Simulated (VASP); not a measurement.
All values below come from PBE GGA, VASP's PBE PAW potentials (set 64) (plane waves; VASP 6.6.1).

Input for VASP

**INCAR**
```
! general
SYSTEM  = Si2W
PREC    = Accurate
ENCUT   = 300
LREAL   = .False.   ! projection in real space or not
LASPH   = .True.   ! aspherical one-centre terms

! electronic loop
EDIFF   = 1E-01   ! SCF stop (eV)
NELM    = 100   ! most electronic steps
ALGO    = Normal   ! blocked Davidson
LMAXMIX = 6   ! l cut-off of mixed one-centre charges

! smearing
ISMEAR  = -1
SIGMA   = 0.1   ! width (eV)

! functional
GGA     = PE   ! PBE

! ions
ISIF    = 2   ! forces and stress, cell fixed

! output
LWAVE   = .False.
LCHARG  = .False.
```

### KPOINTS
```
Automatic
0
G
  10 10 10
0 0 0
```

POSCAR:
```
Si2W
1
   -1.5848620000     1.5848620000     3.8464160000
    1.5848620000    -1.5848620000     3.8464160000
    1.5848620000     1.5848620000    -3.8464160000
Si W
2 1
Direct
  0.3349900000   0.3349900000   0.0000000000
  0.6650100000   0.6650100000   0.0000000000
  0.0000000000   0.0000000000   0.0000000000
```

POTCAR, in this order: Si W_sv (PBE.64 set). Program: vasp_std.

What VASP printed:

### OSZICAR
```
       N       E                     dE             d eps       ncg     rms          rms(c)
DAV:   1     0.914620642655E+02    0.91462E+02   -0.82283E+03  3076   0.102E+03
DAV:   2    -0.227117620773E+02   -0.11417E+03   -0.11237E+03  3585   0.280E+02
DAV:   3    -0.254873351451E+02   -0.27756E+01   -0.27467E+01  4005   0.414E+01
DAV:   4    -0.255038301009E+02   -0.16495E-01   -0.16446E-01  3042   0.376E+00
DAV:   5    -0.255045956857E+02   -0.76558E-03   -0.76553E-03  2230   0.837E-01    0.278E+01
DAV:   6    -0.247863945395E+02    0.71820E+00   -0.39156E+00  3669   0.152E+01    0.102E+01
DAV:   7    -0.247049596267E+02    0.81435E-01   -0.21011E-01  2251   0.286E+00
   1 F= -.24704960E+02 E0= -.24699344E+02  d E =-.112314E-01
```

### OUTCAR
```
------------------------ aborting loop because EDIFF is reached ----------------------------------------
  FORCE on cell =-STRESS in cart. coord.  units (eV):
  Direction    XX          YY          ZZ          XY          YZ          ZX
  --------------------------------------------------------------------------------------
  Total        2.5095265      2.5095265      2.5123880      0.0000000     -0.0000000      0.0000000
  in kB      104.0406895    104.0406895    104.1593225      0.0000000     -0.0000000      0.0000000
  external PRESSURE =     104.0802338 kB  Pullay stress =       0.0000000 kB
  volume of cell :       38.65
      direct lattice vectors                 reciprocal lattice vectors
    -1.584862000  1.584862000  3.846416000     0.000000000  0.315484881  0.129991140
     1.584862000 -1.584862000  3.846416000     0.315484881  0.000000000  0.129991140
     1.584862000  1.584862000 -3.846416000     0.315484881  0.315484881  0.000000000
 POSITION                                       TOTAL-FORCE (eV/Angst)
 -----------------------------------------------------------------------------------
      0.00000      0.00000      2.57702         0.000000      0.000000     -0.277318
      0.00000      0.00000      5.11581        -0.000000     -0.000000      0.277318
      0.00000      0.00000      0.00000        -0.000000     -0.000000     -0.000000
 -----------------------------------------------------------------------------------
    total drift:                               -0.000000      0.000000      0.000000
  FREE ENERGIE OF THE ION-ELECTRON SYSTEM (eV)
  ---------------------------------------------------
  free  energy   TOTEN  =       -24.7049596267 eV

  energy  without entropy=      -24.6937282231  energy(sigma->0) =      -24.69934392
```
(Selected blocks of OUTCAR.)

At this cut-off the stress carries a Pulay error, which pulls relaxed volumes low.

The structure comes from a computed database's Si2W entry; how it stands against other phases isn't given here. The cell was not relaxed at this level. The run is one of a series of settings (EDIFF = 1E-01 against the base run), some of them coarse on purpose.
